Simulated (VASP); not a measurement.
These are rev-vdW-DF2, VASP's PBE PAW potentials (set 64) (plane waves; VASP) values and carry that method's errors.

VASP input:

POSCAR:
```
BP
1
    0.0000000000     2.2700000000     2.2700000000
    2.2700000000     0.0000000000     2.2700000000
    2.2700000000     2.2700000000     0.0000000000
B P
1 1
Direct
  0.0000000000   0.0000000000   0.0000000000
  0.2500000000   0.2500000000   0.2500000000
```

KPOINTS:
```
kpoints
0
gamma
  9 9 9
0 0 0
```

### INCAR
```
ISMEAR = 0
ZAB_VDW = -1.8867
NELM = 100   # most electronic steps
ISIF = 3
ALGO = Normal
AGGAC = 0.0
LUSE_VDW = T
PARAM2 = 0.7114
LASPH = T
SIGMA = 0.05   # width (eV)
PARAM1 = 0.1234568
LCHARG = F
EDIFFG = -0.01   # ionic stop
PREC = Accurate
GGA = MK
NSW = 60   # most ionic steps
LWAVE = F
IBRION = 2   # conjugate gradients
SYSTEM = BP
EDIFF = 1E-6
LREAL = F
ENCUT = 520
```

POTCAR, in this order: B P (PBE.64 set). Program: vasp_std.

What VASP printed:

OUTCAR:
```
 ion  position               nearest neighbor table
   1  0.000  0.000  0.000-   2 1.97   2 1.97   2 1.97   2 1.97
   2  0.250  0.250  0.250-   1 1.97   1 1.97   1 1.97   1 1.97
  LATTYP: Found a face centered cubic cell.
 ALAT       =     4.5400000000
 Subroutine PRICEL returns:
 Original cell was already a primitive cell.
 Subroutine GETGRP returns: Found 24 space group operations
The static configuration has the point symmetry T_d .
The dynamic configuration has the point symmetry T_d .
 Subroutine INISYM returns: Found 24 space group operations
 Subroutine IBZKPT returns following result:
 Found     35 irreducible k-points:

 Following reciprocal coordinates:
            Coordinates               Weight
  0.000000  0.000000  0.000000      1.000000
  0.111111  0.000000  0.000000      8.000000
  0.222222  0.000000  0.000000      8.000000
  0.333333  0.000000  0.000000      8.000000
  0.444444  0.000000  0.000000      8.000000
  0.111111  0.111111  0.000000      6.000000
  0.222222  0.111111  0.000000     24.000000
  0.333333  0.111111  0.000000     24.000000
  0.444444  0.111111  0.000000     24.000000
 -0.444444  0.111111  0.000000     24.000000
 -0.333333  0.111111  0.000000     24.000000
 -0.222222  0.111111  0.000000     24.000000
 -0.111111  0.111111  0.000000     12.000000
  0.222222  0.222222  0.000000      6.000000
  0.333333  0.222222  0.000000     24.000000
  0.444444  0.222222  0.000000     24.000000
 -0.444444  0.222222  0.000000     24.000000
 -0.333333  0.222222  0.000000     24.000000
 -0.222222  0.222222  0.000000     12.000000
  0.333333  0.333333  0.000000      6.000000
  0.444444  0.333333  0.000000     24.000000
 -0.444444  0.333333  0.000000     24.000000
 -0.333333  0.333333  0.000000     12.000000
  0.444444  0.444444  0.000000      6.000000
 -0.444444  0.444444  0.000000     12.000000
  0.333333  0.222222  0.111111     24.000000
  0.444444  0.222222  0.111111     48.000000
 -0.444444  0.222222  0.111111     48.000000
  0.444444  0.333333  0.111111     24.000000
 -0.444444  0.333333  0.111111     48.000000
 -0.333333  0.333333  0.111111     48.000000
 -0.222222  0.333333  0.111111     24.000000
 -0.444444  0.444444  0.111111     24.000000
 -0.333333  0.444444  0.111111     24.000000
 -0.333333  0.444444  0.222222     24.000000
   k-points           NKPTS =     35   k-points in BZ     NKDIM =     35   number of bands    NBANDS=      8
   number of dos      NEDOS =    301   number of ions     NIONS =      2
   total plane-waves  NPLWV =  13824
   dimension x,y,z NGX =    24 NGY =   24 NGZ =   24
   dimension x,y,z NGXF=    48 NGYF=   48 NGZF=   48
   ions per type =               1   1
   PREC   = accura    normal or accurate (medium, high low for compatibility)
   ISTART =      0    job   : 0-new  1-cont  2-samecut
   ICHARG =      2    charge: 1-file 2-atom 10-const
   ISPIN  =      1    spin polarized calculation?
   LNONCOLLINEAR =      F non collinear calculations
   LSORBIT =      F    spin-orbit coupling
   INIWAV =      1    electr: 0-lowe 1-rand  2-diag
   ENCUT  =  520.0 eV  38.22 Ry    6.18 a.u.   5.97  5.97  5.97*2*pi/ulx,y,z
   NELM   =    100;   NELMIN=  2; NELMDL= -5     # of ELM steps
   EDIFF  = 0.1E-05   stopping-criterion for ELM
   LREAL  =      F    real-space projection
   NLSPLINE    = F    spline interpolate recip. space projectors
   LMAXMIX     =    2 max onsite mixed and CHGCAR
   VOSKOWN=      0    Vosko Wilk Nusair interpolation
   EDIFFG = -.1E-01   stopping-criterion for IOM
   NSW    =     60    number of steps for IOM
   NBLOCK =      1;   KBLOCK =     60    inner block; outer block
   IBRION =      2    ionic relax: 0-MD 1-quasi-New 2-CG
...
```

File OSZICAR:
```
       N       E                     dE             d eps       ncg     rms          rms(c)
DAV:   1     0.109090563943E+02    0.10909E+02   -0.39974E+03   560   0.891E+02
DAV:   2    -0.117032881199E+02   -0.22612E+02   -0.21372E+02   808   0.110E+02
DAV:   3    -0.119809598973E+02   -0.27767E+00   -0.27767E+00   720   0.157E+01
DAV:   4    -0.119815191723E+02   -0.55928E-03   -0.55928E-03   848   0.706E-01
DAV:   5    -0.119815194212E+02   -0.24889E-06   -0.24844E-06   736   0.131E-02    0.667E+00
DAV:   6    -0.113970708920E+02    0.58445E+00   -0.16052E+00   624   0.691E+00    0.361E+00
DAV:   7    -0.113072618839E+02    0.89809E-01   -0.26079E-01   832   0.307E+00    0.128E+00
DAV:   8    -0.112992865975E+02    0.79753E-02   -0.32610E-02   664   0.120E+00    0.240E-01
DAV:   9    -0.112994400256E+02   -0.15343E-03   -0.33551E-04   792   0.183E-01    0.177E-01
DAV:  10    -0.112995481474E+02   -0.10812E-03   -0.24347E-04   616   0.125E-01    0.286E-02
DAV:  11    -0.112995573213E+02   -0.91738E-05   -0.11472E-05   784   0.321E-02    0.454E-02
DAV:  12    -0.112995572399E+02    0.81375E-07   -0.43593E-06   576   0.121E-02
   1 F= -.11299557E+02 E0= -.11299557E+02  d E =-.112996E+02
```

OUTCAR:
```
------------------------ aborting loop because EDIFF is reached ----------------------------------------
  FORCE on cell =-STRESS in cart. coord.  units (eV):
  Direction    XX          YY          ZZ          XY          YZ          ZX
  --------------------------------------------------------------------------------------
  Total       -0.0198970     -0.0198970     -0.0198970     -0.0000000      0.0000000      0.0000000
  in kB       -1.3626704     -1.3626704     -1.3626704     -0.0000000      0.0000000      0.0000000
  external PRESSURE =      -1.3626704 kB  Pullay stress =       0.0000000 kB
  volume of cell :       23.39
      direct lattice vectors                 reciprocal lattice vectors
     0.000000000  2.270000000  2.270000000    -0.220264317  0.220264317  0.220264317
     2.270000000  0.000000000  2.270000000     0.220264317 -0.220264317  0.220264317
     2.270000000  2.270000000  0.000000000     0.220264317  0.220264317 -0.220264317
  FREE ENERGIE OF THE ION-ELECTRON SYSTEM (eV)
  ---------------------------------------------------
  free  energy   TOTEN  =       -11.2995572399 eV

  energy  without entropy=      -11.2995572399  energy(sigma->0) =      -11.29955724

 reached required accuracy - stopping structural energy minimisation
```
(Selected blocks of OUTCAR.)

The compound is BP in the zinc blende structure. The cell was not relaxed at this level.
